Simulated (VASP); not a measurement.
# LaSb (P-6m2) in VASP: notebook

Runs on LaSb. Level: PBEsol. Tasks: single point, relaxation of cell and atoms, relaxation of shape and atoms at fixed volume.

Program: VASP 6.6.1. These are calculated values, not measurements. Logs are shortened: lines on timing, memory, paths and dates and some standing lists are left out, and cuts for length are marked.

## 1. The structure

It takes space group P-6m2 (No. 187, hexagonal). Conventional cell: a = 4.420 Å, b = 4.420 Å, c = 4.056 Å, α = 90.00°, β = 90.00°, γ = 120.00°. La (site symmetry -6m2) is surrounded by 6 Sb at 3.26 Å. Around Sb (site symmetry -6m2) lie 6 La at 3.26 Å.

The cell comes from a database or a generator and needn't be the stable form of this composition.

## 2. Single point, PBEsol

INCAR

```
SYSTEM = LaSb
PREC = Accurate ; ENCUT = 520
EDIFF = 1E-6 ; ISMEAR = 0
SIGMA = 0.05 ; LREAL = .FALSE.
LASPH = .TRUE. ; NELM = 100
ALGO = Normal ; ISIF = 2
LWAVE = .FALSE. ; LCHARG = .TRUE.
GGA = PS ; LELF = .TRUE.
LVHAR = .TRUE. ; NBANDS = 15
```

KPOINTS

```
regular mesh
0
G
  8 8 8
  0 0 0
```

POSCAR

```
LaSb
1.0
    4.4200644792      0.0000000000      0.0000000000
   -2.2100322396      3.8278881254      0.0000000000
    0.0000000000      0.0000000000      4.0563015791
La Sb
1 1
Direct
    0.0000000000      0.0000000000      0.0000000000
    0.6666666667      0.3333333333      0.5000000000
```

Potentials or basis: VASP PAW PBE potentials, release 64 (La, Sb).

Run with:

```
$ cat potpaw_PBE.64/La/POTCAR potpaw_PBE.64/Sb/POTCAR > POTCAR
$ mpirun -np 1 vasp_std > vasp.out
```

OUTCAR:

```text
SYSTEM = LaSb
   PREC = Accurate
   ENCUT = 520
   EDIFF = 1E-6
   ISMEAR = 0
   LREAL = .FALSE.
   LASPH = .TRUE.
   NELM = 100
   ISIF = 2
   GGA = PS

 ion  position               nearest neighbor table
   1  0.000  0.000  0.000-   2 3.26   2 3.26   2 3.26   2 3.26   2 3.26   2 3.26
   2  0.667  0.333  0.500-   1 3.26   1 3.26   1 3.26   1 3.26   1 3.26   1 3.26

  LATTYP: Found a hexagonal cell.
 ALAT       =     4.4200644792
 C/A-ratio  =     0.9177019019

  Lattice vectors:

 A1 = (   4.4200644792,   0.0000000000,   0.0000000000)
 A2 = (  -2.2100322396,   3.8278881254,   0.0000000000)
 A3 = (   0.0000000000,   0.0000000000,   4.0563015791)

Analysis of symmetry for initial positions (statically):
=====================================================================
 Subroutine PRICEL returns:
 Original cell was already a primitive cell.

 Routine SETGRP: Setting up the symmetry group for a
 hexagonal supercell.

 Subroutine GETGRP returns: Found 12 space group operations
 (whereof 12 operations were pure point group operations)
 out of a pool of 24 trial point group operations.

The static configuration has the point symmetry D_3h.

Analysis of symmetry for dynamics (positions and initial velocities):
=====================================================================
 Subroutine PRICEL returns:
 Original cell was already a primitive cell.

 Routine SETGRP: Setting up the symmetry group for a
 hexagonal supercell.

 Subroutine GETGRP returns: Found 12 space group operations
 (whereof 12 operations were pure point group operations)
 out of a pool of 24 trial point group operations.

The dynamic configuration has the point symmetry D_3h.

 Subroutine INISYM returns: Found 12 space group operations
 (whereof 12 operations are pure point group operations),
 and found     1 'primitive' translations

----------------------------------------------------------------------------------------

                                     Primitive cell

  volume of cell :      68.6306

  direct lattice vectors                    reciprocal lattice vectors
     4.420064479  0.000000000  0.000000000     0.226241043  0.130620327  0.000000000
    -2.210032240  3.827888125  0.000000000     0.000000000  0.261240655  0.000000000
     0.000000000  0.000000000  4.056301579     0.000000000  0.000000000  0.246529993

  length of vectors
     4.420064479  4.420064479  4.056301579     0.261240655  0.261240655  0.246529993

  position of ions in fractional coordinates (direct lattice)
     0.000000000  0.000000000  0.000000000
     0.666666667  0.333333333  0.500000000

  ion indices of the primitive-cell ions
   primitive index   ion index
                 1           1
                 2           2

----------------------------------------------------------------------------------------

 KPOINTS: regular mesh

Automatic generation of k-mesh.
 Grid dimensions read from file:
 generate k-points for:    8    8    8

 Generating k-lattice:

  Cartesian coordinates                     Fractional coordinates (reciprocal lattice)
     0.028280130  0.016327541  0.000000000     0.125000000  0.000000000  0.000000000
     0.000000000  0.032655082  0.000000000     0.000000000  0.125000000  0.000000000
     0.000000000  0.000000000  0.030816249     0.000000000  0.000000000  0.125000000

  Length of vectors
     0.032655082  0.032655082  0.030816249

  Shift w.r.t. Gamma in fractional coordinates (k-lattice)
     0.000000000  0.000000000  0.000000000

 Subroutine IBZKPT returns following result:
 ===========================================

 Found     50 irreducible k-points:

 Following reciprocal coordinates:
            Coordinates               Weight
  0.000000  0.000000  0.000000      1.000000
  0.125000  0.000000  0.000000      6.000000
  0.250000  0.000000  0.000000      6.000000
  0.375000  0.000000  0.000000      6.000000
  0.500000  0.000000  0.000000      3.000000
  0.125000  0.125000  0.000000      6.000000
[... 16 lines left out ...]
  0.250000  0.000000  0.250000     12.000000
  0.375000  0.000000  0.250000     12.000000
 [... further k-points ...]
   k-points           NKPTS =     50   k-points in BZ     NKDIM =     50   number of bands    NBANDS=     15
   number of dos      NEDOS =    301   number of ions     NIONS =      2
   total plane-waves  NPLWV =  38880
   dimension x,y,z NGX =    36 NGY =   36 NGZ =   30
   dimension x,y,z NGXF=    72 NGYF=   72 NGZF=   60
   ions per type =               1   1
   NGX,Y,Z   is equivalent  to a cutoff of  13.54, 13.54, 12.30 a.u.
   NGXF,Y,Z  is equivalent  to a cutoff of  27.08, 27.08, 24.59 a.u.
 SYSTEM =  LaSb
   PREC   = accura    normal or accurate (medium, high low for compatibility)
   ISTART =      0    job   : 0-new  1-cont  2-samecut
   ICHARG =      2    charge: 1-file 2-atom 10-const
   ISPIN  =      1    spin polarized calculation?
   LNONCOLLINEAR =      F non collinear calculations
   LSORBIT =      F    spin-orbit coupling
   LASPH  =      T    aspherical Exc in radial PAW
   ENCUT  =  520.0 eV  38.22 Ry    6.18 a.u.   8.22  8.22  7.54*2*pi/ulx,y,z
   NELM   =    100;   NELMIN=  2; NELMDL= -5     # of ELM steps
   EDIFF  = 0.1E-05   stopping-criterion for ELM
   LREAL  =      F    real-space projection
   EDIFFG = 0.1E-04   stopping-criterion for IOM
   NSW    =      0    number of steps for IOM
   IBRION =     -1    ionic relax: 0-MD 1-quasi-New 2-CG
   NFREE  =      0    steps in history (QN), initial steepest desc. (CG)
   ISIF   =      2    stress and relaxation
   ISYM   =      2    0-nonsym 1-usesym 2-fastsym
   POTIM  = 0.5000    time-step for ionic-motion
   TEBEG  =    0.0;   TEEND  =   0.0 temperature during run
   PSTRESS=    0.0 pullay stress
   NELECT =      16.0000    total number of electrons
   NUPDOWN=      -1.0000    fix difference up-down
   EMIN   =  10.00;   EMAX   =-10.00  energy-range for DOS
   EFERMI =   0.00;   METHOD = LEGACY
   ISMEAR =     0;   SIGMA  =   0.05  broadening in eV -4-tet -1-fermi 0-gaus
   EFERMI_NEDOS =   21; number of points for ismear=-14 and -15
   IALGO  =     38    algorithm
   IMIX   =      4    mixing-type and parameters
     AMIX     =   0.40;   BMIX     =  1.00
     AMIX_MAG =   1.60;   BMIX_MAG =  1.00
  volume/ion in A,a.u.               =      34.32       231.57
  Fermi-wavevector in a.u.,A,eV,Ry     =   1.007571  1.904032 13.812613  1.015198
  Thomas-Fermi vector in A             =   2.140384
   LORBIT       =      0    0 simple, 1 ext, 2 COOP (PROOUT), +10 PAW based schemes
   GGA     = PS    functional components
   LHFCALC =     F    Hartree Fock is set to
   AEXX    =    0.0000 exact exchange contribution
   IVDW    =     0    specifies the selected vdW correction
   LEPSILON=     F    determine dielectric tensor
   LRPA    =     F    only Hartree local field effects (RPA)
 non-spin polarized calculation
 Gauss-broadening in eV      SIGMA  =   0.05
  energy-cutoff  :      520.00
  volume of cell :       68.63
 maximum number of plane-waves:      1864
 NGX is ok and might be reduce to    36
   NGX = 17   NGY = 17   NGZ = 15

 number of electron      16.0000000 magnetization

 Free energy of the ion-electron system (eV)
  ---------------------------------------------------
  ext. energy  EPLUGINS =         0.00000000
  ---------------------------------------------------
  free energy    TOTEN  =       -11.95261235 eV

  energy without entropy =      -11.95205524  energy(sigma->0) =      -11.95233379

 E-fermi :   6.7228     XC(G=0):  -9.4594

 val. band max:        6.6387505956   @ k =   0.5000   0.0000   0.0000
 cond. band min:       6.7386255636   @ k =   0.1250   0.1250   0.0000
 fundamental gap:      0.0998749680
 Fermi energy:         6.7228460445

 k-point     1 :       0.0000    0.0000    0.0000
  band No.  band energies     occupation
      1     -25.9309      2.00000
      2      -9.5763      2.00000
      3      -9.5763      2.00000
      4      -9.4309      2.00000
      5      -2.3653      2.00000
      6       5.7993      2.00000
      7       5.7993      2.00000
      8       6.4343      2.00000
      9       7.2921      0.00000
     10       8.2685      0.00000
     11       8.7214      0.00000
     12       8.7214      0.00000
     13       8.8614      0.00000
     14       8.8614      0.00000
     15       9.0143      0.00000

 k-point     2 :       0.1250    0.0000    0.0000
  band No.  band energies     occupation
      1     -25.9279      2.00000
      2      -9.6319      2.00000
      3      -9.5873      2.00000
      4      -9.4235      2.00000
      5      -2.2244      2.00000
      6       5.3150      2.00000
      7       5.9105      2.00000
      8       6.5897      1.99983
      9       7.0615      0.00000
     10       8.4646      0.00000
     11       8.6875      0.00000
     12       8.7081      0.00000
     13       8.8659      0.00000
     14       8.8724      0.00000
     15       9.0238      0.00000

 k-point     3 :       0.2500    0.0000    0.0000
  band No.  band energies     occupation
      1     -25.9207      2.00000
      2      -9.7611      2.00000
      3      -9.6139      2.00000
      4      -9.4057      2.00000
      5      -1.8721      2.00000
      6       4.5310      2.00000
      7       6.1789      2.00000
      8       6.6166      1.99735
      9       6.8186      0.00676
     10       8.4017      0.00000
     11       8.6940      0.00000
     12       8.8160      0.00000
     13       8.8695      0.00000
     14       8.9025      0.00000
     15       9.0706      0.00000
[... 343 lines left out ...]
 k-point    23 :       0.2500    0.0000    0.2500
  band No.  band energies     occupation
      1     -25.9068      2.00000
      2      -9.7254      2.00000
      3      -9.6420      2.00000
      4      -9.5857      2.00000
      5      -1.5193      2.00000
      6       4.5608      2.00000
      7       5.3237      2.00000
      8       5.9532      2.00000
      9       7.5264      0.00000
     10       8.5207      0.00000
     11       8.5305      0.00000
     12       8.8193      0.00000
     13       8.8850      0.00000
     14       8.8911      0.00000
     15       9.0921      0.00000

 k-point    24 :       0.3750    0.0000    0.2500
  band No.  band energies     occupation
      1     -25.8998      2.00000
      2      -9.8286      2.00000
      3      -9.6143      2.00000
      4      -9.6093      2.00000
      5      -1.3643      2.00000
      6       4.1322      2.00000
      7       5.3790      2.00000
      8       5.8385      2.00000
      9       7.5583      0.00000
     10       8.5318      0.00000
     11       8.6782      0.00000
     12       8.8799      0.00000
     13       8.9264      0.00000
     14       8.9354      0.00000
     15       9.0208      0.00000

 [... further k-points ...]
[... 5 lines left out ...]
  --------------------------------------------------------------------------------------
  -------------------------------------------------------------------------------------
  Total       -0.0052656     -0.0052656      0.0447882      0.0000000      0.0000000      0.0000000
  in kB       -0.1229257     -0.1229257      1.0455765      0.0000000      0.0000000      0.0000000
  external PRESSURE =       0.2665750 kB  Pullay stress =       0.0000000 kB

 VOLUME and BASIS-vectors are now :
 -----------------------------------------------------------------------------
  energy-cutoff  :      520.00
  volume of cell :       68.63
      direct lattice vectors                 reciprocal lattice vectors
     4.420064479  0.000000000  0.000000000     0.226241043  0.130620327  0.000000000
    -2.210032240  3.827888125  0.000000000     0.000000000  0.261240655  0.000000000
     0.000000000  0.000000000  4.056301579     0.000000000  0.000000000  0.246529993

 POSITION                                       TOTAL-FORCE (eV/Angst)
 -----------------------------------------------------------------------------------
      0.00000      0.00000      0.00000         0.000000      0.000000      0.000000
      2.21003      1.27596      2.02815        -0.000000     -0.000000      0.000000
 -----------------------------------------------------------------------------------
    total drift:                               -0.000000      0.000000     -0.000000

  FREE ENERGIE OF THE ION-ELECTRON SYSTEM (eV)
  ---------------------------------------------------
  free  energy   TOTEN  =       -11.9526123537 eV

  energy  without entropy=      -11.9520552354  energy(sigma->0) =      -11.95233379
```

Run time: 75 s. Hardware: 1 thread of Intel Xeon Platinum 8375C at 2.90GHz (Ice Lake), shared host; peak memory 0.23 GiB.

What came out:

```yaml
Free_energy: -11.9526 eV
Pressure: 0.0 GPa
Band_gap_on_the_k_mesh: none (metal or under the smearing width)
```

Caveat: the PAW data sets were made with another functional, which shifts forces and pressure a little. Spin-orbit coupling is left out, which matters for the levels of La, Sb.

## 3. Relaxation of cell and atoms, PBEsol

This run uses another cell than the first one, of 33.03 Å³/atom, 0.962 times its volume.

INCAR

```
PREC = Accurate
ENCUT = 600
EDIFF = 1E-7
ISMEAR = 0
SIGMA = 0.05
LREAL = F
LASPH = T
NELM = 100
ALGO = Normal
ISIF = 3
LWAVE = F
LCHARG = F
GGA = PS
IBRION = 2
NSW = 80
EDIFFG = -0.01
```

KPOINTS

```
regular mesh
0
Gamma
  8 8 8
```

POSCAR

```
LaSb
1.0
    4.2754421469      0.0000000000      0.0000000000
   -2.1377210735      3.7026415117      0.0000000000
    0.0000000000      0.0000000000      4.1726197124
La Sb
1 1
Direct
    0.0000000000      0.0000000000      0.0000000000
    0.6666666667      0.3333333333      0.5000000000
```

Potentials or basis: VASP PAW PBE potentials, release 64 (La, Sb).

Run with:

```
$ cat potpaw_PBE.64/La/POTCAR potpaw_PBE.64/Sb/POTCAR > POTCAR
$ mpirun -np 1 vasp_std > vasp.out
```

It took 3 min on 1 thread of Intel Xeon Platinum 8375C at 2.90GHz (Ice Lake), shared host; peak memory 0.27 GiB.

It converged, with:

| Item | Value |
| --- | --- |
| Free energy | -11.9528 eV |
| Relaxed volume | 34.31 Å³/atom |
| Relaxed cell | a = 4.417 Å, b = 4.417 Å, c = 4.061 Å, α = 90.00°, β = 90.00°, γ = 120.00° |
| Space group after relaxing (to 0.05 Å) | P-6m2 (No. 187) |
| Energy gained by relaxing | 20.6 meV/atom |
| Ionic steps | 5 |
| Pressure after relaxing | 0.0 GPa |
| Band gap on the k mesh | none (metal or under the smearing width) |

The path:
```
step  energy change (eV)  largest force (eV/Å)  pressure (GPa)  volume (Å³)
   1              0.0000                0.0000            1.48        66.05
   2             -0.0350                0.0000           -0.49        68.99
   3             -0.0355                0.0000           -0.76        69.43
   4             -0.0408                0.0000            0.23        68.41
   5             -0.0412                0.0000            0.02        68.62
```

Final structure:
```xyz
2
Lattice="4.4168 0.0000 0.0000 -2.2084 3.8250 0.0000 0.0000 0.0000 4.0615" Properties=species:S:1:pos:R:3 pbc="T T T"
La    0.0000    0.0000    0.0000
Sb    2.2084    1.2750    2.0307
```

Levels at points of the mesh, in eV from the Fermi level:
| k point | band 4 | band 5 | band 6 | band 7 | band 8 | band 9 | band 10 | band 11 | band 12 |
| --- | --- | --- | --- | --- | --- | --- | --- | --- | --- |
| (0.00, 0.00, 0.00) | -16.15 | -9.08 | -0.91 | -0.91 | -0.28 | 0.57 | 1.55 | 2.01 | 2.01 |
| (0.50, 0.00, 0.00) | -16.10 | -8.04 | -3.00 | -0.59 | -0.17 | -0.08 | 1.92 | 2.01 | 2.14 |
| (0.00, 0.00, 0.50) | -16.24 | -7.69 | -3.59 | -0.45 | -0.45 | 1.42 | 1.42 | 1.82 | 1.96 |
| (0.50, 0.00, 0.50) | -16.30 | -8.03 | -2.49 | -1.78 | -1.49 | 1.28 | 2.00 | 2.02 | 2.21 |

Caveat: the PAW data sets were made with another functional, which shifts forces and pressure a little. Spin-orbit coupling is left out, which matters for the levels of La, Sb.

(Continued in part 2 of 2.)
